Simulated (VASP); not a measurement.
# SrHg2 (P4/mmm) in VASP: relaxation of cell and atoms with PBE

Aim: the relaxation of cell and atoms of SrHg2 with PBE.

Program: VASP 6.6.1. These are calculated values, not measurements. Logs are shortened: lines on timing, memory, paths and dates and some standing lists are left out, and cuts for length are marked.

## (1) The cell of the first run

The structure is tetragonal, space group P4/mmm (No. 123). The conventional cell has a = 4.677 Å, b = 4.677 Å, c = 6.666 Å, α = 90.00°, β = 90.00°, γ = 90.00°. Sr (site symmetry 4/mmm) has 6 Hg at 3.31 to 3.33 Å within 4.3 Å. Within 4.3 Å of Hg (site symmetry 4/mmm) lie 4 Sr at 3.31 Å. Within 4.4 Å of Hg (site symmetry 4/mmm) lie 2 Sr at 3.33 Å.

## (2) Relaxation of cell and atoms, PBE

Contents of INCAR:

```
SYSTEM = SrHg2
PREC = Accurate ; ENCUT = 600
EDIFF = 1E-6 ; ISMEAR = 0
SIGMA = 0.1 ; LREAL = .FALSE.
LASPH = .TRUE. ; NELM = 100
ALGO = Normal ; ISIF = 3
LWAVE = .FALSE. ; LCHARG = .FALSE.
GGA = PE ; IBRION = 2
NSW = 100 ; EDIFFG = -0.01
```

Contents of KPOINTS:

```
regular mesh
0
G
  10 10 8
  0 0 0
```

Contents of POSCAR:

```
SrHg2
1.0
    4.6767157693      0.0000000000      0.0000000000
    0.0000000000      4.6767157693      0.0000000000
    0.0000000000      0.0000000000      6.6664545028
Sr Hg
1 2
Direct
    0.5000000000      0.5000000000      0.0000000000
    0.0000000000      0.0000000000      0.0000000000
    0.5000000000      0.5000000000      0.5000000000
```

Potentials or basis: VASP PAW PBE potentials, release 64 (Sr_sv, Hg).

Started as:

```bash
> cat potpaw_PBE.64/Sr_sv/POTCAR potpaw_PBE.64/Hg/POTCAR > POTCAR
> mpirun -np 1 vasp_std > vasp.out
```

OUTCAR:

```text
SYSTEM = SrHg2
   PREC = Accurate
   ENCUT = 600
   EDIFF = 1E-6
   ISMEAR = 0
   LREAL = .FALSE.
   LASPH = .TRUE.
   NELM = 100
   ISIF = 3
   GGA = PE
   IBRION = 2
   NSW = 100
   EDIFFG = -0.01

 ion  position               nearest neighbor table
   1  0.500  0.500  0.000-   2 3.31   2 3.31   2 3.31   2 3.31   3 3.33   3 3.33
   2  0.000  0.000  0.000-   1 3.31   1 3.31   1 3.31   1 3.31
   3  0.500  0.500  0.500-   1 3.33   1 3.33

  LATTYP: Found a simple tetragonal cell.
 ALAT       =     4.6767157693
 C/A-ratio  =     1.4254564168

  Lattice vectors:

 A1 = (   4.6767157693,   0.0000000000,   0.0000000000)
 A2 = (   0.0000000000,   4.6767157693,   0.0000000000)
 A3 = (   0.0000000000,   0.0000000000,   6.6664545028)

Analysis of symmetry for initial positions (statically):
=====================================================================
 Subroutine PRICEL returns:
 Original cell was already a primitive cell.

 Routine SETGRP: Setting up the symmetry group for a
 simple tetragonal supercell.

 Subroutine GETGRP returns: Found 16 space group operations
 (whereof 16 operations were pure point group operations)
 out of a pool of 16 trial point group operations.

The static configuration has the point symmetry D_4h.

Analysis of symmetry for dynamics (positions and initial velocities):
=====================================================================
 Subroutine PRICEL returns:
 Original cell was already a primitive cell.

 Routine SETGRP: Setting up the symmetry group for a
 simple tetragonal supercell.

 Subroutine GETGRP returns: Found 16 space group operations
 (whereof 16 operations were pure point group operations)
 out of a pool of 16 trial point group operations.

The dynamic configuration has the point symmetry D_4h.

 Subroutine INISYM returns: Found 16 space group operations
 (whereof 16 operations are pure point group operations),
 and found     1 'primitive' translations

----------------------------------------------------------------------------------------

                                     Primitive cell

  volume of cell :     145.8065

  direct lattice vectors                    reciprocal lattice vectors
     4.676715769  0.000000000  0.000000000     0.213825267  0.000000000  0.000000000
     0.000000000  4.676715769  0.000000000     0.000000000  0.213825267  0.000000000
     0.000000000  0.000000000  6.666454503     0.000000000  0.000000000  0.150004774

  length of vectors
     4.676715769  4.676715769  6.666454503     0.213825267  0.213825267  0.150004774

  position of ions in fractional coordinates (direct lattice)
     0.500000000  0.500000000  0.000000000
     0.000000000  0.000000000  0.000000000
     0.500000000  0.500000000  0.500000000

  ion indices of the primitive-cell ions
   primitive index   ion index
                 1           1
                 2           2
                 3           3

----------------------------------------------------------------------------------------

 KPOINTS: regular mesh

Automatic generation of k-mesh.
 Grid dimensions read from file:
 generate k-points for:   10   10    8

 Generating k-lattice:

  Cartesian coordinates                     Fractional coordinates (reciprocal lattice)
     0.021382527  0.000000000  0.000000000     0.100000000  0.000000000  0.000000000
     0.000000000  0.021382527  0.000000000     0.000000000  0.100000000  0.000000000
     0.000000000  0.000000000  0.018750597     0.000000000  0.000000000  0.125000000

  Length of vectors
     0.021382527  0.021382527  0.018750597

  Shift w.r.t. Gamma in fractional coordinates (k-lattice)
     0.000000000  0.000000000  0.000000000

 Subroutine IBZKPT returns following result:
 ===========================================

 Found    105 irreducible k-points:

 Following reciprocal coordinates:
            Coordinates               Weight
  0.000000  0.000000  0.000000      1.000000
  0.100000  0.000000  0.000000      4.000000
  0.200000  0.000000  0.000000      4.000000
  0.300000  0.000000  0.000000      4.000000
  0.400000  0.000000  0.000000      4.000000
  0.500000  0.000000  0.000000      2.000000
[... 16 lines left out ...]
  0.100000  0.000000  0.125000      8.000000
  0.200000  0.000000  0.125000      8.000000
 [... further k-points ...]
   k-points           NKPTS =    105   k-points in BZ     NKDIM =    105   number of bands    NBANDS=     21
   number of dos      NEDOS =    301   number of ions     NIONS =      3
   total plane-waves  NPLWV =  86400
   dimension x,y,z NGX =    40 NGY =   40 NGZ =   54
   dimension x,y,z NGXF=    80 NGYF=   80 NGZF=  108
   ions per type =               1   2
   NGX,Y,Z   is equivalent  to a cutoff of  14.22, 14.22, 13.47 a.u.
   NGXF,Y,Z  is equivalent  to a cutoff of  28.44, 28.44, 26.93 a.u.
 SYSTEM =  SrHg2
   PREC   = accura    normal or accurate (medium, high low for compatibility)
   ISTART =      0    job   : 0-new  1-cont  2-samecut
   ICHARG =      2    charge: 1-file 2-atom 10-const
   ISPIN  =      1    spin polarized calculation?
   LNONCOLLINEAR =      F non collinear calculations
   LSORBIT =      F    spin-orbit coupling
   LASPH  =      T    aspherical Exc in radial PAW
   ENCUT  =  600.0 eV  44.10 Ry    6.64 a.u.   9.34  9.34 13.31*2*pi/ulx,y,z
   NELM   =    100;   NELMIN=  2; NELMDL= -5     # of ELM steps
   EDIFF  = 0.1E-05   stopping-criterion for ELM
   LREAL  =      F    real-space projection
   EDIFFG = -.1E-01   stopping-criterion for IOM
   NSW    =    100    number of steps for IOM
   IBRION =      2    ionic relax: 0-MD 1-quasi-New 2-CG
   NFREE  =      1    steps in history (QN), initial steepest desc. (CG)
   ISIF   =      3    stress and relaxation
   ISYM   =      2    0-nonsym 1-usesym 2-fastsym
   POTIM  = 0.5000    time-step for ionic-motion
   TEBEG  =    0.0;   TEEND  =   0.0 temperature during run
   PSTRESS=    0.0 pullay stress
   NELECT =      34.0000    total number of electrons
   NUPDOWN=      -1.0000    fix difference up-down
   EMIN   =  10.00;   EMAX   =-10.00  energy-range for DOS
   EFERMI =   0.00;   METHOD = LEGACY
   ISMEAR =     0;   SIGMA  =   0.10  broadening in eV -4-tet -1-fermi 0-gaus
   EFERMI_NEDOS =   21; number of points for ismear=-14 and -15
   IALGO  =     38    algorithm
   IMIX   =      4    mixing-type and parameters
     AMIX     =   0.40;   BMIX     =  1.00
     AMIX_MAG =   1.60;   BMIX_MAG =  1.00
  volume/ion in A,a.u.               =      48.60       327.98
  Fermi-wavevector in a.u.,A,eV,Ry     =   1.007648  1.904179 13.814736  1.015354
  Thomas-Fermi vector in A             =   2.140466
   LORBIT       =      0    0 simple, 1 ext, 2 COOP (PROOUT), +10 PAW based schemes
   GGA     = PE    functional components
   LHFCALC =     F    Hartree Fock is set to
   AEXX    =    0.0000 exact exchange contribution
   IVDW    =     0    specifies the selected vdW correction
   LEPSILON=     F    determine dielectric tensor
   LRPA    =     F    only Hartree local field effects (RPA)
 conjugate gradient relaxation of ions
 non-spin polarized calculation
 Gauss-broadening in eV      SIGMA  =   0.10
  energy-cutoff  :      600.00
  volume of cell :      145.81
 maximum number of plane-waves:      4900
 NGX is ok and might be reduce to    40
   NGX = 19   NGY = 19   NGZ = 27

--------------------------------------- Ionic step        1  -------------------------------------------

 number of electron      33.9999994 magnetization

 Free energy of the ion-electron system (eV)
  ---------------------------------------------------
  ext. energy  EPLUGINS =         0.00000000
  ---------------------------------------------------
  free energy    TOTEN  =        -2.13725911 eV

  energy without entropy =       -2.11883098  energy(sigma->0) =       -2.12804505

------------------------ aborting loop because EDIFF is reached ----------------------------------------

  FORCE on cell =-STRESS in cart. coord.  units (eV):
  Direction    XX          YY          ZZ          XY          YZ          ZX
  --------------------------------------------------------------------------------------
  -------------------------------------------------------------------------------------
  Total        0.0705024      0.0705024      0.3481882      0.0000000      0.0000000      0.0000000
  in kB        0.7747074      0.7747074      3.8260242      0.0000000      0.0000000      0.0000000
  external PRESSURE =       1.7918130 kB  Pullay stress =       0.0000000 kB
[... 133 lines left out ...]
  energy  without entropy=       -2.1224773666  energy(sigma->0) =       -2.13140647

--------------------------------------- Ionic step        5  -------------------------------------------

 number of electron      34.0000000 magnetization

 Free energy of the ion-electron system (eV)
  ---------------------------------------------------
  ext. energy  EPLUGINS =         0.00000000
  ---------------------------------------------------
  free energy    TOTEN  =        -2.14037915 eV

  energy without entropy =       -2.12246007  energy(sigma->0) =       -2.13141961

 E-fermi :   0.4554     XC(G=0):  -7.1922

 val. band max:        0.4528955250   @ k =   0.2000   0.0000   0.1250
 cond. band min:       0.4559901136   @ k =   0.2000   0.0000   0.5000
 fundamental gap:      0.0030945886
 Fermi energy:         0.4553775155

 k-point     1 :       0.0000    0.0000    0.0000
  band No.  band energies     occupation
      1     -36.0432      2.00000
      2     -18.0877      2.00000
      3     -18.0088      2.00000
      4     -18.0088      2.00000
      5      -6.9544      2.00000
      6      -6.9182      2.00000
[... 550 lines left out ...]
      5      -6.9156      2.00000
      6      -6.8785      2.00000
[... 13 lines left out ...]
     20       2.6491      0.00000
     21       3.3006      0.00000

 [... further k-points ...]

------------------------ aborting loop because EDIFF is reached ----------------------------------------

  FORCE on cell =-STRESS in cart. coord.  units (eV):
  Direction    XX          YY          ZZ          XY          YZ          ZX
  --------------------------------------------------------------------------------------
  -------------------------------------------------------------------------------------
  Total       -0.0139713     -0.0139713      0.0048351      0.0000000      0.0000000     -0.0000000
  in kB       -0.1501803     -0.1501803      0.0519729      0.0000000      0.0000000     -0.0000000
  external PRESSURE =      -0.0827959 kB  Pullay stress =       0.0000000 kB
[... 18 lines left out ...]
  FREE ENERGIE OF THE ION-ELECTRON SYSTEM (eV)
  ---------------------------------------------------
  free  energy   TOTEN  =        -2.1403791477 eV

  energy  without entropy=       -2.1224600740  energy(sigma->0) =       -2.13141961

 reached required accuracy - stopping structural energy minimisation
```

Wall time 30 min (1 thread of AMD EPYC 9R45, shared host); peak memory 0.57 GiB.

Results:

```yaml
Free_energy: -2.1404 eV
Relaxed_volume: 49.68 Å³/atom
Relaxed_cell: a = 4.689 Å, b = 4.689 Å, c = 6.780 Å, α = 90.00°, β = 90.00°, γ = 90.00°
Space_group_after_relaxing_to_0.05_Å: P4/mmm (No. 123)
Energy_gained_by_relaxing: 1.0 meV/atom
Ionic_steps: 5
Pressure_after_relaxing: 0.0 GPa
Band_gap_on_the_k_mesh: zero (band 17 reaches 0.86 eV, above the bottom of band 18 at -0.09 eV)
```

The path:
```tsv
step	energy change (eV)	largest force (eV/Å)	pressure (GPa)	volume (Å³)
1	0.0000	0.0000	0.18	145.81
2	-0.0017	0.0000	0.11	146.96
3	-0.0031	0.0000	-0.02	149.14
4	-0.0031	0.0000	-0.02	149.21
5	-0.0031	0.0000	-0.01	149.05
```

Final structure:
```
Sr Hg
1.0
     4.68863    0.00000    0.00000
     0.00000    4.68863    0.00000
     0.00000    0.00000    6.78021
Sr Hg
1 2
Direct
  0.50000 0.50000 0.00000
  0.00000 0.00000 0.00000
  0.50000 0.50000 0.50000
```

Levels at points of the mesh, in eV from the Fermi level:
| k point | band 14 | band 15 | band 16 | band 17 | band 18 | band 19 | band 20 | band 21 |
| --- | --- | --- | --- | --- | --- | --- | --- | --- |
| (0.00, 0.00, 0.00) | -6.79 | -5.66 | -4.03 | -0.13 | 1.80 | 2.58 | 2.58 | 3.43 |
| (0.50, 0.00, 0.00) | -6.81 | -4.37 | -4.24 | -0.94 | 0.74 | 1.12 | 1.16 | 1.54 |
| (0.50, 0.50, 0.00) | -6.76 | -4.35 | -3.72 | -0.10 | -0.10 | 2.31 | 2.33 | 2.33 |
| (0.00, 0.00, 0.50) | -6.79 | -5.33 | -4.49 | 0.28 | 1.81 | 1.85 | 2.54 | 2.54 |
| (0.50, 0.00, 0.50) | -6.80 | -4.29 | -3.90 | -1.60 | -0.54 | 0.92 | 1.12 | 2.74 |
| (0.50, 0.50, 0.50) | -6.76 | -4.35 | -3.46 | 0.41 | 0.41 | 0.48 | 0.74 | 0.74 |

Caveat: spin-orbit coupling is left out, which moves the levels of the heavy elements.
